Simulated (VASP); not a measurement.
These are PBEsol GGA, VASP's PBE PAW potentials (set 64) (plane waves; VASP) values and carry that method's errors.

VASP input:

KPOINTS:
```
kpoints
0
gamma
 9 9 9
0 0 0
```

**INCAR**
```
SYSTEM=Mg2Ge
PREC=Accurate; ENCUT=500; LREAL=.False.
LASPH=.True.
EDIFF=1E-6; NELM=100; ALGO=Normal
LMAXMIX=4
ISMEAR=1; SIGMA=0.1
GGA=PS
IBRION=2; NSW=40; ISIF=3
EDIFFG=-0.02; PSTRESS=300
LWAVE=.False.; LCHARG=.False.
```

File POSCAR:
```
Mg2Ge
1.0
  0.0000000000   2.9432288124   2.9432288124
  2.9432288124   0.0000000000   2.9432288124
  2.9432288124   2.9432288124   0.0000000000
Mg Ge
2 1
Direct
  0.2500000000   0.2500000000   0.2500000000
  0.7500000000   0.7500000000   0.7500000000
  0.0000000000   0.0000000000   0.0000000000
```

POTCAR, in this order: Mg Ge_d (PBE.64 set). Program: vasp_std.

Output

OSZICAR:
```
       N       E                     dE             d eps       ncg     rms          rms(c)
DAV:   1     0.836213004156E+02    0.83621E+02   -0.91664E+03   955   0.250E+03
DAV:   2     0.908373989027E+00   -0.82713E+02   -0.80238E+02   960   0.451E+02
DAV:   3    -0.887789283317E+01   -0.97863E+01   -0.97114E+01  1100   0.995E+01
DAV:   4    -0.912358681767E+01   -0.24569E+00   -0.24560E+00  1060   0.170E+01
DAV:   5    -0.912844887521E+01   -0.48621E-02   -0.48619E-02  1115   0.261E+00    0.385E+00
DAV:   6    -0.868420569916E+01    0.44424E+00   -0.49262E-01  1110   0.384E+00    0.206E+00
DAV:   7    -0.856540376611E+01    0.11880E+00   -0.31261E-01  1105   0.410E+00    0.474E-01
DAV:   8    -0.856359620712E+01    0.18076E-02   -0.16068E-02  1120   0.209E+00    0.127E-01
DAV:   9    -0.856332400112E+01    0.27221E-03   -0.12151E-03  1095   0.607E-01    0.411E-02
DAV:  10    -0.856328850423E+01    0.35497E-04   -0.12688E-04  1040   0.112E-01    0.621E-03
DAV:  11    -0.856328961956E+01   -0.11153E-05   -0.10842E-05  1135   0.446E-02    0.539E-03
DAV:  12    -0.856328866413E+01    0.95544E-06   -0.44958E-06  1105   0.171E-02
   1 F= 0.98471874E+00 E0= 0.98481904E+00  d E =0.984719E+00
       N       E                     dE             d eps       ncg     rms          rms(c)
DAV:   1    -0.116087148296E+02   -0.30454E+01   -0.48644E+01  1100   0.117E+02    0.130E+01
DAV:   2    -0.801690818055E+01    0.35918E+01   -0.74239E+00  1075   0.715E+01    0.570E+00
DAV:   3    -0.720393262422E+01    0.81298E+00   -0.46914E-01  1095   0.113E+01    0.220E+00
DAV:   4    -0.707264548786E+01    0.13129E+00   -0.60909E-02   925   0.305E+00    0.775E-01
DAV:   5    -0.707216943377E+01    0.47605E-03   -0.39765E-03  1110   0.139E+00    0.196E-01
DAV:   6    -0.707202093490E+01    0.14850E-03   -0.27421E-04  1145   0.253E-01    0.456E-02
DAV:   7    -0.707200573569E+01    0.15199E-04   -0.87060E-05  1190   0.191E-01    0.144E-02
DAV:   8    -0.707200640324E+01   -0.66755E-06   -0.34440E-06   990   0.220E-02
   2 F= 0.10608994E+01 E0= 0.10609113E+01  d E =0.761806E-01
       N       E                     dE             d eps       ncg     rms          rms(c)
DAV:   1    -0.938761470319E+01   -0.23156E+01   -0.19944E+01  1135   0.104E+02    0.643E+00
DAV:   2    -0.834490640239E+01    0.10427E+01   -0.16919E+00  1075   0.235E+01    0.327E+00
DAV:   3    -0.806527217663E+01    0.27963E+00   -0.39042E-01  1110   0.105E+01    0.909E-01
DAV:   4    -0.803630501292E+01    0.28967E-01   -0.30839E-02  1075   0.303E+00    0.348E-01
DAV:   5    -0.803518269151E+01    0.11223E-02   -0.10431E-03  1050   0.387E-01    0.134E-01
DAV:   6    -0.803511668865E+01    0.66003E-04   -0.78572E-05  1115   0.161E-01    0.107E-02
DAV:   7    -0.803511279368E+01    0.38950E-05   -0.35235E-06  1039   0.177E-02    0.826E-03
DAV:   8    -0.803511251925E+01    0.27443E-06   -0.20661E-06   780   0.306E-02
   3 F= 0.86706871E+00 E0= 0.86710625E+00  d E =-.117650E+00
       N       E                     dE             d eps       ncg     rms          rms(c)
DAV:   1    -0.802284580962E+01    0.12267E-01   -0.44887E-03  1110   0.137E+00    0.106E-01
DAV:   2    -0.802258095868E+01    0.26485E-03   -0.43683E-04  1075   0.420E-01    0.515E-02
DAV:   3    -0.802251309643E+01    0.67862E-04   -0.81125E-05  1110   0.157E-01    0.159E-02
DAV:   4    -0.802250648237E+01    0.66141E-05   -0.74438E-06  1075   0.469E-02    0.548E-03
DAV:   5    -0.802250661497E+01   -0.13261E-06   -0.12430E-07   470   0.388E-03
   4 F= 0.86701199E+00 E0= 0.86704914E+00  d E =-.117707E+00
```

### OUTCAR
```
------------------------ aborting loop because EDIFF is reached ----------------------------------------
  FORCE on cell =-STRESS in cart. coord.  units (eV):
  Direction    XX          YY          ZZ          XY          YZ          ZX
  --------------------------------------------------------------------------------------
  Total        8.8860514      8.8860514      8.8860514      0.0000000     -0.0000000      0.0000000
  in kB      299.8829905    299.8829905    299.8829905      0.0000000     -0.0000000      0.0000000
  external PRESSURE =      -0.1170095 kB  Pullay stress =     300.0000000 kB
  volume of cell :       47.48
      direct lattice vectors                 reciprocal lattice vectors
     0.000000000  2.873949891  2.873949891    -0.173976589  0.173976589  0.173976589
     2.873949891 -0.000000000  2.873949891     0.173976589 -0.173976589  0.173976589
     2.873949891  2.873949891  0.000000000     0.173976589  0.173976589 -0.173976589
  FREE ENERGIE OF THE ION-ELECTRON SYSTEM (eV)
  ---------------------------------------------------
  free  energy   TOTEN  =        -8.0225066150 eV

  energy  without entropy=       -8.0223951669  energy(sigma->0) =       -8.02246947
  enthalpy is  TOTEN    =         0.8670119868 eV   P V=        8.8895186017

 reached required accuracy - stopping structural energy minimisation
```
(Selected blocks of OUTCAR.)

CONTCAR:
```
Mg2Ge
   1.00000000000000
     0.0000000000000000    2.8739498910235217    2.8739498910235217
     2.8739498910235217   -0.0000000000000000    2.8739498910235217
     2.8739498910235217    2.8739498910235217    0.0000000000000000
  Mg              Ge
     2     1
Direct
     0.2500000000000000    0.2500000000000000    0.2500000000000000
     0.7500000000000000    0.7500000000000000    0.7500000000000000
     0.0000000000000000    0.0000000000000000    1.0000000000000000
```

Energy and stress use the plane-wave basis of the starting cell.

The compound is Mg2Ge in the antifluorite structure. This run relaxes it under an external pressure of 30 GPa. Symmetry was kept, so distortions that lower it aren't found.
